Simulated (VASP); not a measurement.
These are PBE GGA, VASP's PBE PAW potentials (set 64) (plane waves; VASP 6.6.1) values and carry that method's errors.

The input files of a VASP run:

File KPOINTS:
```
Automatic mesh
0
Gamma
7 7 7
0 0 0
```

**POSCAR**
```
Li2S
1.0
  0.0000000000   2.8548365998   2.8548365998
  2.8548365998   0.0000000000   2.8548365998
  2.8548365998   2.8548365998   0.0000000000
Li S
2 1
direct
  0.2500000000   0.2500000000   0.2500000000
  0.7500000000   0.7500000000   0.7500000000
  0.0000000000   0.0000000000   1.0000000000
```

**INCAR**
```
ALGO=Normal
EDIFF=1E-8
ENCUT=520
GGA=PE
IBRION=8
ISMEAR=0
LASPH=.TRUE.
LCHARG=.FALSE.
LEPSILON=.TRUE.
LREAL=.FALSE.
LWAVE=.FALSE.
NELM=100
NSW=1
PREC=Accurate
SIGMA=0.01
SYSTEM=Li2S
```

POTCAR, in this order: Li_sv S (PBE.64 set). Program: vasp_std.

The resulting files:

### OUTCAR
```
 ion  position               nearest neighbor table
   1  0.250  0.250  0.250-   3 2.47   3 2.47   3 2.47   3 2.47
   2  0.750  0.750  0.750-   3 2.47   3 2.47   3 2.47   3 2.47
   3  0.000  0.000  0.000-   2 2.47   2 2.47   2 2.47   1 2.47   2 2.47   1 2.47   1 2.47   1 2.47
  LATTYP: Found a face centered cubic cell.
 ALAT       =     5.7096731996
 Subroutine PRICEL returns:
 Original cell was already a primitive cell.
 Subroutine GETGRP returns: Found 48 space group operations
The static configuration has the point symmetry O_h .
The dynamic configuration has the point symmetry O_h .
 Subroutine INISYM returns: Found 48 space group operations
 Subroutine IBZKPT returns following result:
 Found     20 irreducible k-points:

 Following reciprocal coordinates:
            Coordinates               Weight
  0.000000  0.000000  0.000000      1.000000
  0.142857  0.000000  0.000000      8.000000
  0.285714  0.000000  0.000000      8.000000
  0.428571  0.000000  0.000000      8.000000
  0.142857  0.142857  0.000000      6.000000
  0.285714  0.142857  0.000000     24.000000
  0.428571  0.142857  0.000000     24.000000
 -0.428571  0.142857  0.000000     24.000000
 -0.285714  0.142857  0.000000     24.000000
 -0.142857  0.142857  0.000000     12.000000
  0.285714  0.285714  0.000000      6.000000
  0.428571  0.285714  0.000000     24.000000
 -0.428571  0.285714  0.000000     24.000000
 -0.285714  0.285714  0.000000     12.000000
  0.428571  0.428571  0.000000      6.000000
 -0.428571  0.428571  0.000000     12.000000
  0.428571  0.285714  0.142857     24.000000
 -0.428571  0.285714  0.142857     48.000000
 -0.428571  0.428571  0.142857     24.000000
 -0.285714  0.428571  0.142857     24.000000
 Subroutine IBZKPT_HF returns following result:
   k-points           NKPTS =     20   k-points in BZ     NKDIM =     20   number of bands    NBANDS=     10
   number of dos      NEDOS =    301   number of ions     NIONS =      3
   total plane-waves  NPLWV =  27000
   dimension x,y,z NGX =    30 NGY =   30 NGZ =   30
   dimension x,y,z NGXF=    60 NGYF=   60 NGZF=   60
   ions per type =               2   1
   PREC   = accura    normal or accurate (medium, high low for compatibility)
   ISTART =      0    job   : 0-new  1-cont  2-samecut
   ICHARG =      2    charge: 1-file 2-atom 10-const
   ISPIN  =      1    spin polarized calculation?
   LNONCOLLINEAR =      F non collinear calculations
   LSORBIT =      F    spin-orbit coupling
   INIWAV =      1    electr: 0-lowe 1-rand  2-diag
   ENCUT  =  520.0 eV  38.22 Ry    6.18 a.u.   7.51  7.51  7.51*2*pi/ulx,y,z
   NELM   =    100;   NELMIN=  2; NELMDL= -5     # of ELM steps
   EDIFF  = 0.1E-07   stopping-criterion for ELM
   LREAL  =      F    real-space projection
   NLSPLINE    = F    spline interpolate recip. space projectors
   LMAXMIX     =    2 max onsite mixed and CHGCAR
   VOSKOWN=      0    Vosko Wilk Nusair interpolation
   EDIFFG = 0.1E-06   stopping-criterion for IOM
   NSW    =      1    number of steps for IOM
   NBLOCK =      1;   KBLOCK =      1    inner block; outer block
   IBRION =      8    ionic relax: 0-MD 1-quasi-New 2-CG
   NFREE  =      0    steps in history (QN), initial steepest desc. (CG)
   ISIF   =      2    stress and relaxation
   ISYM   =      2    0-nonsym 1-usesym 2-fastsym
   TEIN   =    0.0    initial temperature
   TEBEG  =    0.0;   TEEND  =   0.0 temperature during run
   SMASS  =  -3.00    Nose mass-parameter (am)
   PSTRESS=    0.0 pullay stress
   NELECT =      12.0000    total number of electrons
   EFERMI =   0.00;   METHOD = LEGACY
   ISMEAR =     0;   SIGMA  =   0.01  broadening in eV -4-tet -1-fermi 0-gaus
   IALGO  =     38    algorithm
   LDIAG  =      T    sub-space diagonalisation (order eigenvalues)
   IMIX   =      4    mixing-type and parameters
...
```

**OSZICAR**
```
...
RMM:   7    -0.425423748370E+00   -0.12010E-02   -0.17308E-03  1881   0.137E-01    0.635E-03
RMM:   8    -0.425481408220E+00   -0.57660E-04   -0.70044E-04  1965   0.683E-02    0.107E-02
RMM:   9    -0.425610580865E+00   -0.12917E-03   -0.59645E-04  1935   0.383E-02    0.148E-03
RMM:  10    -0.425614882592E+00   -0.43017E-05   -0.51062E-04  2063   0.183E-02    0.129E-03
RMM:  11    -0.425609085852E+00    0.57967E-05   -0.18329E-04  2012   0.911E-03    0.176E-03
RMM:  12    -0.425618799196E+00   -0.97133E-05   -0.14154E-04  1906   0.570E-03    0.690E-04
RMM:  13    -0.425626793684E+00   -0.79945E-05   -0.40102E-05  1939   0.352E-03    0.948E-04
RMM:  14    -0.425626000986E+00    0.79270E-06   -0.36484E-05  1908   0.174E-03    0.704E-04
RMM:  15    -0.425624978288E+00    0.10227E-05   -0.80084E-06  1902   0.117E-03    0.531E-04
RMM:  16    -0.425622577830E+00    0.24005E-05   -0.16743E-05  1790   0.108E-03    0.915E-05
RMM:  17    -0.425622203374E+00    0.37446E-06   -0.13477E-06  1864   0.557E-04    0.217E-05
RMM:  18    -0.425621911401E+00    0.29197E-06   -0.85552E-06  1730   0.337E-04    0.337E-05
RMM:  19    -0.425621914393E+00   -0.29926E-08   -0.31450E-07  1390   0.222E-04    0.216E-05
RMM:  20    -0.425621975373E+00   -0.60980E-07   -0.28467E-06  1263   0.171E-04    0.188E-05
RMM:  21    -0.425622030020E+00   -0.54647E-07    0.29327E-07  1162   0.143E-04    0.842E-06
 Linear response to external field, progress :
  Direction:   3
       N       E                     dE             d eps       ncg     rms          rms(c)
RMM:   1    -0.370953023393E+00   -0.37095E+00   -0.11149E+00  1602   0.499E+00
RMM:   2    -0.419091221389E+00   -0.48138E-01   -0.10274E-01  1766   0.149E+00    0.139E+00
RMM:   3    -0.382085509270E+00    0.37006E-01   -0.98029E-02  1668   0.152E+00    0.718E-01
RMM:   4    -0.400465033553E+00   -0.18380E-01   -0.46518E-02  1718   0.112E+00    0.250E-01
RMM:   5    -0.422987378430E+00   -0.22522E-01   -0.91719E-03  1787   0.558E-01    0.571E-02
RMM:   6    -0.424217992366E+00   -0.12306E-02   -0.35647E-03  1887   0.244E-01    0.268E-02
RMM:   7    -0.425422839607E+00   -0.12048E-02   -0.17998E-03  1880   0.137E-01    0.625E-03
RMM:   8    -0.425485971967E+00   -0.63132E-04   -0.80498E-04  1963   0.682E-02    0.108E-02
RMM:   9    -0.425610993046E+00   -0.12502E-03   -0.38385E-04  1933   0.382E-02    0.143E-03
RMM:  10    -0.425614927738E+00   -0.39347E-05   -0.46176E-04  2061   0.180E-02    0.156E-03
RMM:  11    -0.425607878020E+00    0.70497E-05   -0.14049E-04  2005   0.892E-03    0.200E-03
RMM:  12    -0.425618456095E+00   -0.10578E-04   -0.13055E-04  1908   0.544E-03    0.634E-04
RMM:  13    -0.425631068474E+00   -0.12612E-04   -0.29575E-05  1885   0.402E-03    0.165E-03
RMM:  14    -0.425629435513E+00    0.16330E-05   -0.46353E-05  1888   0.180E-03    0.119E-03
RMM:  15    -0.425628614812E+00    0.82070E-06   -0.54202E-06  1886   0.117E-03    0.104E-03
RMM:  16    -0.425623594266E+00    0.50205E-05   -0.17489E-05  1691   0.130E-03    0.205E-04
RMM:  17    -0.425622794471E+00    0.79979E-06   -0.14239E-06  1800   0.609E-04    0.982E-05
RMM:  18    -0.425622165193E+00    0.62928E-06   -0.69975E-06  1848   0.384E-04    0.339E-05
RMM:  19    -0.425621721574E+00    0.44362E-06   -0.46811E-07  1773   0.278E-04    0.503E-05
RMM:  20    -0.425621986396E+00   -0.26482E-06   -0.30433E-06  1465   0.193E-04    0.251E-05
RMM:  21    -0.425622045723E+00   -0.59327E-07    0.29668E-08  1227   0.147E-04    0.485E-06
 Linear response DOF=           2
 Linear response progress:
  Degree of freedom:   1/  2
       N       E                     dE             d eps       ncg     rms          rms(c)
RMM:   1    -0.174483105443E+00   -0.17448E+00    0.33159E+00  1572   0.292E+01
RMM:   2    -0.177627539238E+00   -0.31444E-02   -0.20865E-02  2523   0.134E+00    0.655E-02
RMM:   3    -0.177745220524E+00   -0.11768E-03   -0.35881E-03  3046   0.513E-01    0.327E-02
RMM:   4    -0.177695236262E+00    0.49984E-04   -0.90901E-04  3096   0.240E-01    0.842E-03
RMM:   5    -0.177718751699E+00   -0.23515E-04   -0.53090E-04  3136   0.120E-01    0.193E-03
RMM:   6    -0.177745232589E+00   -0.26481E-04   -0.32200E-04  3268   0.695E-02    0.165E-03
RMM:   7    -0.177767275434E+00   -0.22043E-04   -0.31306E-04  3294   0.273E-02    0.950E-04
RMM:   8    -0.177786877145E+00   -0.19602E-04   -0.24941E-04  3198   0.228E-02    0.349E-04
RMM:   9    -0.177794069816E+00   -0.71927E-05   -0.20232E-04  3364   0.192E-02    0.105E-04
RMM:  10    -0.177791904693E+00    0.21651E-05   -0.17657E-04  3267   0.174E-02    0.947E-05
RMM:  11    -0.177794235045E+00   -0.23304E-05   -0.16015E-04  3271   0.163E-02    0.558E-05
RMM:  12    -0.177794792074E+00   -0.55703E-06   -0.14826E-04  3300   0.155E-02    0.552E-05
RMM:  13    -0.177794945259E+00   -0.15319E-06   -0.13938E-04  3067   0.149E-02    0.473E-05
RMM:  14    -0.177794813561E+00    0.13170E-06   -0.13186E-04  3190   0.144E-02    0.596E-05
RMM:  15    -0.177792540093E+00    0.22735E-05   -0.12556E-04  3042   0.140E-02    0.152E-04
RMM:  16    -0.177794159856E+00   -0.16198E-05   -0.12046E-04  2968   0.135E-02    0.972E-05
RMM:  17    -0.177794456441E+00   -0.29658E-06   -0.11661E-04  3326   0.129E-02    0.125E-04
RMM:  18    -0.177794645454E+00   -0.18901E-06   -0.11289E-04  3323   0.123E-02    0.140E-04
RMM:  19    -0.177794854022E+00   -0.20857E-06   -0.10971E-04  3227   0.118E-02    0.163E-04
RMM:  20    -0.177794923955E+00   -0.69933E-07   -0.10681E-04  3322   0.114E-02    0.183E-04
RMM:  21    -0.177795042726E+00   -0.11877E-06   -0.10384E-04  3058   0.110E-02    0.207E-04
RMM:  22    -0.177795112874E+00   -0.70149E-07   -0.10089E-04  3202   0.106E-02    0.220E-04
RMM:  23    -0.177795156638E+00   -0.43763E-07   -0.98058E-05  3160   0.103E-02    0.239E-04
RMM:  24    -0.177795241982E+00   -0.85344E-07   -0.95733E-05  3120   0.996E-03    0.253E-04
RMM:  25    -0.177795834673E+00   -0.59269E-06   -0.98728E-05  3073   0.965E-03    0.270E-04
RMM:  26    -0.177794787675E+00    0.10470E-05   -0.87288E-05  2975   0.937E-03    0.286E-04
 Linear response progress:
  Degree of freedom:   2/  2
       N       E                     dE             d eps       ncg     rms          rms(c)
RMM:   1    -0.107010731717E+00   -0.10701E+00    0.23243E-02  1810   0.215E+00
RMM:   2    -0.108172360937E+00   -0.11616E-02   -0.29305E-03  1634   0.391E-01    0.883E-02
RMM:   3    -0.108975091342E+00   -0.80273E-03   -0.92342E-04  1724   0.157E-01    0.496E-02
RMM:   4    -0.109670027301E+00   -0.69494E-03   -0.29878E-04  1766   0.972E-02    0.186E-02
RMM:   5    -0.109768465771E+00   -0.98438E-04   -0.51692E-05  1799   0.409E-02    0.152E-02
RMM:   6    -0.109804364275E+00   -0.35899E-04    0.88301E-07  1845   0.185E-02    0.708E-04
RMM:   7    -0.109798931594E+00    0.54327E-05    0.15451E-05  1932   0.664E-03    0.681E-04
RMM:   8    -0.109797238484E+00    0.16931E-05   -0.12369E-05  1924   0.319E-03    0.486E-04
RMM:   9    -0.109796917826E+00    0.32066E-06    0.12033E-05  2029   0.147E-03    0.157E-04
RMM:  10    -0.109797061525E+00   -0.14370E-06   -0.43815E-07  2049   0.742E-04    0.602E-05
RMM:  11    -0.109796835927E+00    0.22560E-06    0.46314E-06  1987   0.394E-04    0.841E-05
RMM:  12    -0.109796752652E+00    0.83274E-07   -0.11078E-06  2035   0.242E-04    0.342E-05
RMM:  13    -0.109796756837E+00   -0.41845E-08    0.98689E-07  2053   0.148E-04    0.524E-06
RMM:  14    -0.109796731444E+00    0.25393E-07   -0.30287E-08  1953   0.107E-04    0.665E-06
RMM:  15    -0.109796695793E+00    0.35651E-07    0.30697E-07  1884   0.791E-05    0.396E-06
RMM:  16    -0.109796687633E+00    0.81602E-08   -0.13973E-07  1775   0.651E-05    0.294E-06
RMM:  17    -0.109796683031E+00    0.46021E-08    0.84355E-08  1610   0.563E-05    0.125E-06
 Linear response finished
```

OUTCAR:
```
------------------------ aborting loop because EDIFF is reached ----------------------------------------

 HEAD OF MICROSCOPIC STATIC DIELECTRIC TENSOR (INDEPENDENT PARTICLE, excluding Hartree and local field effects)
 ------------------------------------------------------
           4.309465     0.000000     0.000000
           0.000000     4.309465     0.000000
          -0.000000     0.000000     4.309465
 ------------------------------------------------------

 MACROSCOPIC STATIC DIELECTRIC TENSOR (including local field effects in DFT)
 ------------------------------------------------------
           3.888139    -0.000000    -0.000000
          -0.000000     3.888139     0.000000
          -0.000000     0.000000     3.888139
 ------------------------------------------------------

 PIEZOELECTRIC TENSOR (including local field effects)  for field in x, y, z        (e  Angst)
          XX          YY          ZZ          XY          YZ          ZX
  --------------------------------------------------------------------------------
  x     0.00000     0.00000     0.00000     0.00000     0.00000     0.00000
  y     0.00000     0.00000     0.00000     0.00000     0.00000     0.00000
  z     0.00000     0.00000     0.00000     0.00000     0.00000     0.00000

 PIEZOELECTRIC TENSOR (including local field effects)  for field in x, y, z        (C/m^2)
          XX          YY          ZZ          XY          YZ          ZX
  --------------------------------------------------------------------------------
  x     0.00000     0.00000     0.00000     0.00000     0.00000     0.00000
  y     0.00000     0.00000     0.00000     0.00000     0.00000     0.00000
  z     0.00000     0.00000     0.00000     0.00000     0.00000     0.00000

 BORN EFFECTIVE CHARGES (including local field effects) (in |e|, cummulative output)
 ---------------------------------------------------------------------------------
 ion    1
    1     0.95205    -0.00000     0.00000
    2     0.00000     0.95205     0.00000
    3     0.00000     0.00000     0.95205
 ion    2
    1     0.95205    -0.00000     0.00000
    2     0.00000     0.95205     0.00000
    3    -0.00000    -0.00000     0.95205
 ion    3
    1    -1.90409    -0.00000     0.00000
    2     0.00000    -1.90409     0.00000
    3     0.00000     0.00000    -1.90409

   1 f  =   11.205626 THz    70.407026 2PiTHz  373.779456 cm-1    46.342725 meV
             X         Y         Z           dx          dy          dz
      1.427418  1.427418  1.427418     0.000000   -0.707107    0.000000
      4.282255  4.282255  4.282255    -0.000000    0.707107   -0.000000
      0.000000  0.000000  0.000000    -0.000000    0.000000    0.000000

   2 f  =   11.205626 THz    70.407026 2PiTHz  373.779456 cm-1    46.342725 meV
             X         Y         Z           dx          dy          dz
      1.427418  1.427418  1.427418     0.686030    0.000000    0.171357
      4.282255  4.282255  4.282255    -0.686030   -0.000000   -0.171357
      0.000000  0.000000  0.000000    -0.000000   -0.000000    0.000000

   3 f  =   11.205626 THz    70.407026 2PiTHz  373.779456 cm-1    46.342725 meV
             X         Y         Z           dx          dy          dz
      1.427418  1.427418  1.427418    -0.171357   -0.000000    0.686030
      4.282255  4.282255  4.282255     0.171357   -0.000000   -0.686030
      0.000000  0.000000  0.000000    -0.000000   -0.000000    0.000000

   4 f  =    9.388465 THz    58.989464 2PiTHz  313.165475 cm-1    38.827553 meV
             X         Y         Z           dx          dy          dz
      1.427418  1.427418  1.427418     0.585752    0.000000   -0.000000
      4.282255  4.282255  4.282255     0.585752    0.000000    0.000000
      0.000000  0.000000  0.000000    -0.560169   -0.000000    0.000000

   5 f  =    9.388465 THz    58.989464 2PiTHz  313.165475 cm-1    38.827553 meV
             X         Y         Z           dx          dy          dz
      1.427418  1.427418  1.427418    -0.000000    0.585752    0.000000
      4.282255  4.282255  4.282255    -0.000000    0.585752    0.000000
      0.000000  0.000000  0.000000    -0.000000   -0.560169    0.000000

   6 f  =    9.388465 THz    58.989464 2PiTHz  313.165475 cm-1    38.827553 meV
             X         Y         Z           dx          dy          dz
      1.427418  1.427418  1.427418     0.000000    0.000000   -0.585752
      4.282255  4.282255  4.282255     0.000000    0.000000   -0.585752
      0.000000  0.000000  0.000000     0.000000    0.000000    0.560169

   7 f/i=    0.097287 THz     0.611273 2PiTHz    3.245147 cm-1     0.402347 meV
             X         Y         Z           dx          dy          dz
      1.427418  1.427418  1.427418    -0.395844    0.012890    0.005995
      4.282255  4.282255  4.282255    -0.395844    0.012890    0.005995
      0.000000  0.000000  0.000000    -0.827844    0.026956    0.012537

   8 f/i=    0.097287 THz     0.611273 2PiTHz    3.245147 cm-1     0.402347 meV
             X         Y         Z           dx          dy          dz
      1.427418  1.427418  1.427418     0.007817    0.336892   -0.208177
      4.282255  4.282255  4.282255     0.007817    0.336892   -0.208177
      0.000000  0.000000  0.000000     0.016348    0.704555   -0.435368

   9 f/i=    0.097287 THz     0.611273 2PiTHz    3.245147 cm-1     0.402347 meV
             X         Y         Z           dx          dy          dz
      1.427418  1.427418  1.427418     0.011873    0.207924    0.336929
      4.282255  4.282255  4.282255     0.011873    0.207924    0.336929
      0.000000  0.000000  0.000000     0.024831    0.434840    0.704633

 MACROSCOPIC STATIC DIELECTRIC TENSOR IONIC CONTRIBUTION
 ------------------------------------------------------
           3.942529    -0.000000     0.000000
          -0.000000     3.942529    -0.000000
           0.000000    -0.000000     3.942529
 ------------------------------------------------------

 ELASTIC MODULI CONTR FROM IONIC RELAXATION (kBar)
 Direction    XX          YY          ZZ          XY          YZ          ZX
 --------------------------------------------------------------------------------
 XX          -0.0000      0.0000      0.0000     -0.0000      0.0000      0.0000
...
```
(Selected blocks of OUTCAR.)

The compound is Li2S in the antifluorite structure. It was relaxed first.
